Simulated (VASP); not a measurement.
Consider the following.

```
TiS2
1.0
    1.71613    -2.97242     0.00000
    1.71613     2.97242     0.00000
    0.00000     0.00000     5.94253
Ti S
1 2
Cartesian
  1.71613   2.97242   5.94253
  1.71613   0.99081   1.39870
  1.71613  -0.99081   4.54383
```

Computed with r2SCAN meta-GGA, VASP's PBE PAW potentials (set 64) (plane waves; VASP). Run with 520 eV cut-off, 8×8×4 Γ-centred mesh, tetrahedra with Blöchl corrections, potentials Ti_sv S.

### Question
Give the energies of bands 7 to 15 at the high-symmetry points, in eV from the valence-band maximum.

### Answer

```csv
band,Γ,M,K,A,L,H
7,-5.19,-5.29,-4.26,-4.07,-5.37,-4.39
8,-3.01,-3.90,-4.19,-2.98,-4.39,-4.39
9,-3.01,-2.90,-4.19,-2.98,-2.94,-3.99
10,-0.31,-2.85,-2.62,-2.18,-2.86,-2.90
11,0.00,-2.45,-2.62,-0.10,-1.47,-2.33
12,0.00,-1.63,-2.48,-0.10,-1.44,-2.33
13,0.66,0.46,1.34,0.65,0.25,1.36
14,0.66,1.71,1.97,0.65,1.70,1.77
15,1.25,2.12,1.97,1.75,2.09,1.77
```

The gap is indirect, 0.25 eV, from the valence maximum at Γ to the conduction minimum at L.

The compound is TiS2 in the 1T layered structure. It was relaxed first, which changed the volume by +6 %.
